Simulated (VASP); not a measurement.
# SbRh (zincblende type (invented)) (F-43m) in VASP: further runs, part 2 of 2

VASP 6.6.1. Earlier steps stand in the parts before.

## 3. Relaxation of cell and atoms, PBEsol

This run uses another cell than the first one, of 35.27 Å³/atom.

Contents of INCAR:

```
SYSTEM = SbRh
ALGO = Normal ; EDIFF = 1E-7
EDIFFG = -0.05 ; ENCUT = 600
GGA = PS ; IBRION = 2
ISIF = 3 ; ISMEAR = 0
LASPH = .True. ; LCHARG = .False.
LREAL = .False. ; LWAVE = .False.
NELM = 80 ; NSW = 100
PREC = Accurate ; SIGMA = 0.1
```

Contents of KPOINTS:

```
k-points
0
Gamma
  6 6 6
  0 0 0
```

Contents of POSCAR:

```
SbRh
1.0
    0.0000000000      3.2793500000      3.2793500000
    3.2793500000      0.0000000000      3.2793500000
    3.2793500000      3.2793500000      0.0000000000
Rh Sb
1 1
Direct
    0.0000000000      0.0000000000      0.0000000000
    0.7500000000      0.7500000000      0.7500000000
```

Potentials or basis: VASP PAW PBE potentials, release 64 (Rh_pv, Sb).

The run is started by

```console
cat potpaw_PBE.64/Rh_pv/POTCAR potpaw_PBE.64/Sb/POTCAR > POTCAR
mpirun -np 1 vasp_std > vasp.out
```

OUTCAR:

```text
SYSTEM = SbRh
   EDIFF = 1E-7
   EDIFFG = -0.05
   ENCUT = 600
   GGA = PS
   IBRION = 2
   ISIF = 3
   ISMEAR = 0
   LASPH = .True.
   LREAL = .False.
   NELM = 80
   NSW = 100
   PREC = Accurate

 ion  position               nearest neighbor table
   1  0.000  0.000  0.000-   2 2.84   2 2.84   2 2.84   2 2.84
   2  0.750  0.750  0.750-   1 2.84   1 2.84   1 2.84   1 2.84

  LATTYP: Found a face centered cubic cell.
 ALAT       =     6.5587000000

  Lattice vectors:

 A1 = (   0.0000000000,   3.2793500000,   3.2793500000)
 A2 = (   3.2793500000,   0.0000000000,   3.2793500000)
 A3 = (   3.2793500000,   3.2793500000,   0.0000000000)

Analysis of symmetry for initial positions (statically):
=====================================================================
 Subroutine PRICEL returns:
 Original cell was already a primitive cell.

 Routine SETGRP: Setting up the symmetry group for a
 face centered cubic supercell.

 Subroutine GETGRP returns: Found 24 space group operations
 (whereof 24 operations were pure point group operations)
 out of a pool of 48 trial point group operations.

The static configuration has the point symmetry T_d .

Analysis of symmetry for dynamics (positions and initial velocities):
=====================================================================
 Subroutine PRICEL returns:
 Original cell was already a primitive cell.

 Routine SETGRP: Setting up the symmetry group for a
 face centered cubic supercell.

[... 143 lines left out ...]
  free energy    TOTEN  =       -11.10541243 eV

  energy without entropy =      -11.09275414  energy(sigma->0) =      -11.09908329

 E-fermi :   3.1175     XC(G=0):  -8.7367

 val. band max:        3.0104576077   @ k =  -0.3333   0.3333   0.1667
 cond. band min:       3.1370966623   @ k =   0.5000   0.5000   0.0000
 fundamental gap:      0.1266390546
 Fermi energy:         3.1175287653

 k-point     1 :       0.0000    0.0000    0.0000
  band No.  band energies     occupation
      1     -42.3822      2.00000
      2     -42.3822      2.00000
      3     -42.3822      2.00000
      4      -6.2653      2.00000
      5       0.5783      2.00000
      6       0.5783      2.00000
      7       0.5783      2.00000
      8       1.8854      2.00000
      9       1.8854      2.00000
     10       5.8411      0.00000
     11       5.9100      0.00000
     12       5.9100      0.00000
     13       5.9100      0.00000
     14       9.0814      0.00000
[... 360 lines left out ...]
--------------------------------------- Ionic step        4  -------------------------------------------

 number of electron      20.0000002 magnetization

 Free energy of the ion-electron system (eV)
  ---------------------------------------------------
  ext. energy  EPLUGINS =         0.00000000
  ---------------------------------------------------
  free energy    TOTEN  =       -12.54356338 eV

  energy without entropy =      -12.53875033  energy(sigma->0) =      -12.54115686

 E-fermi :   6.6978     XC(G=0): -10.3934

 val. band max:        6.5440298466   @ k =  -0.3333   0.3333   0.1667
 cond. band min:       6.7914507942   @ k =   0.5000   0.3333   0.1667
 fundamental gap:      0.2474209476
 Fermi energy:         6.6978248681

 k-point     1 :       0.0000    0.0000    0.0000
  band No.  band energies     occupation
      1     -39.4012      2.00000
      2     -39.4012      2.00000
      3     -39.4012      2.00000
      4      -4.2133      2.00000
      5       2.8568      2.00000
      6       2.8568      2.00000
      7       2.8568      2.00000
      8       4.6406      2.00000
      9       4.6406      2.00000
     10      11.2144      0.00000
     11      11.3495      0.00000
     12      11.3495      0.00000
     13      11.3495      0.00000
     14      13.5621      0.00000
[... 282 lines left out ...]
  FREE ENERGIE OF THE ION-ELECTRON SYSTEM (eV)
  ---------------------------------------------------
  free  energy   TOTEN  =       -12.5435633840 eV

  energy  without entropy=      -12.5387503264  energy(sigma->0) =      -12.54115686

 reached required accuracy - stopping structural energy minimisation
```

OSZICAR:

```text
N       E                     dE             d eps       ncg     rms          rms(c)
DAV:   1     0.106650432732E+03    0.10665E+03   -0.11595E+04   568   0.136E+03
DAV:   2    -0.805915400530E+01   -0.11471E+03   -0.11073E+03   538   0.281E+02
DAV:   3    -0.111820915461E+02   -0.31229E+01   -0.30918E+01   544   0.510E+01
[... 46 lines left out ...]
DAV:   4    -0.125435664653E+02    0.28387E-03   -0.23191E-03   454   0.314E-01    0.648E-02
DAV:   5    -0.125435571223E+02    0.93429E-05   -0.73577E-05   526   0.862E-02    0.562E-02
DAV:   6    -0.125435639068E+02   -0.67845E-05   -0.15700E-05   514   0.334E-02    0.608E-03
DAV:   7    -0.125435634807E+02    0.42614E-06   -0.15110E-06   454   0.129E-02    0.323E-03
DAV:   8    -0.125435633840E+02    0.96672E-07   -0.67900E-08   272   0.311E-03
   4 F= -.12543563E+02 E0= -.12541157E+02  d E =-.143815E+01
```

It took 77 s on 1 thread of Intel Xeon Platinum 8375C at 2.90GHz (Ice Lake), shared host; peak memory 0.25 GiB.

What came out:

```yaml
Free_energy: -12.5436 eV
Relaxed_volume: 24.62 Å³/atom
Relaxed_cell: a = 4.114 Å, b = 4.114 Å, c = 4.114 Å, α = 60.00°, β = 60.00°, γ = 60.00°
Space_group_after_relaxing_to_0.1_Å: F-43m (No. 216)
Energy_gained_by_relaxing: 719.1 meV/atom
Ionic_steps: 4
Pressure_after_relaxing: 0.0 GPa
Band_gap_on_the_k_mesh: zero (bands 10 and 11 overlap by 5.22 eV)
```

Step by step:
| step | energy change (eV) | largest force (eV/Å) | pressure (GPa) | volume (Å³) |
| --- | --- | --- | --- | --- |
| 1 | 0.0000 | 0.0000 | -15.02 | 70.53 |
| 2 | -0.9593 | 0.0000 | 24.39 | 41.89 |
| 3 | -1.4373 | 0.0000 | -0.75 | 49.61 |
| 4 | -1.4382 | 0.0000 | 0.00 | 49.24 |

Final structure:
```yaml
crystal:
  lattice:
    - [0.00000, 2.90909, 2.90909]
    - [2.90909, 0.00000, 2.90909]
    - [2.90909, 2.90909, 0.00000]
  atoms:
    - { symbol: Rh, position: [0.00000, 0.00000, 0.00000] }
    - { symbol: Sb, position: [0.75000, 0.75000, 0.75000] }
```

Levels at points of the mesh, in eV from the Fermi level:
| k point | band 7 | band 8 | band 9 | band 10 | band 11 | band 12 | band 13 | band 14 |
| --- | --- | --- | --- | --- | --- | --- | --- | --- |
| (0.00, 0.00, 0.00) | -3.84 | -2.06 | -2.06 | 4.52 | 4.65 | 4.65 | 4.65 | 6.86 |
| (0.50, 0.00, 0.00) | -3.55 | -1.96 | -1.96 | -1.60 | 2.45 | 2.45 | 5.04 | 7.85 |
| (0.50, 0.50, 0.00) | -2.72 | -2.12 | -1.85 | -1.13 | -0.19 | -0.19 | 5.07 | 5.46 |

Caveat: the volume moved by over 15 % at a fixed basis, so the end points are rough; the PAW data sets were made with another functional, which shifts forces and pressure a little; spin-orbit coupling is left out, which moves the levels of the heavy elements.
